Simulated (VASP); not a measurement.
Consider the following.

```xyz
12
Lattice="4.0421 0.0000 0.0000 0.0000 5.7164 0.0000 0.0000 0.0000 27.1959" Properties=species:S:1:pos:R:3 pbc="T T T"
Ca     0.0000     0.0000     8.5453
Ca     2.0210     2.8582    10.5664
Ca     0.0000     0.0000    12.5874
Ca     2.0210     2.8582    14.6084
Ca     0.0000     0.0000    16.6295
Ca     2.0210     2.8582    18.6505
S      2.0210     0.0000    10.5664
S      0.0000     2.8582     8.5453
S      2.0210     0.0000    14.6084
S      0.0000     2.8582    12.5874
S      2.0210     0.0000    18.6505
S      0.0000     2.8582    16.6295
```

Level of theory: PBE GGA, VASP's PBE PAW potentials (set 64) (plane waves; VASP). Run with PREC = Normal, EDIFF = 1E-5, 400 eV cut-off, 5×4×1 Γ-centred mesh, Gaussian smearing of 0.050 eV, potentials Ca_sv S.

Problem. The ions are relaxed. Predict the relaxed structure.

Solution. 
```xyz
12
Lattice="4.0421 0.0000 0.0000 0.0000 5.7164 0.0000 0.0000 0.0000 27.1959" Properties=species:S:1:pos:R:3 pbc="T T T"
Ca     0.0000     0.0000     8.7236
Ca     2.0210     2.8582    10.4352
Ca     0.0000     0.0000    12.6535
Ca     2.0210     2.8582    14.5424
Ca     0.0000     0.0000    16.7607
Ca     2.0210     2.8582    18.4722
S      2.0210     0.0000    10.5449
S      0.0000     2.8582     8.5317
S      2.0210     0.0000    14.6191
S      0.0000     2.8582    12.5767
S      2.0210     0.0000    18.6642
S      0.0000     2.8582    16.6509
```

Problem. How much energy does the relaxation gain?

Solution. The energy (σ→0) changes by -21.6 meV/atom, in 7 ionic steps.

The cell is a thin slab with vacuum, built from CaS (rock salt): (110) face.
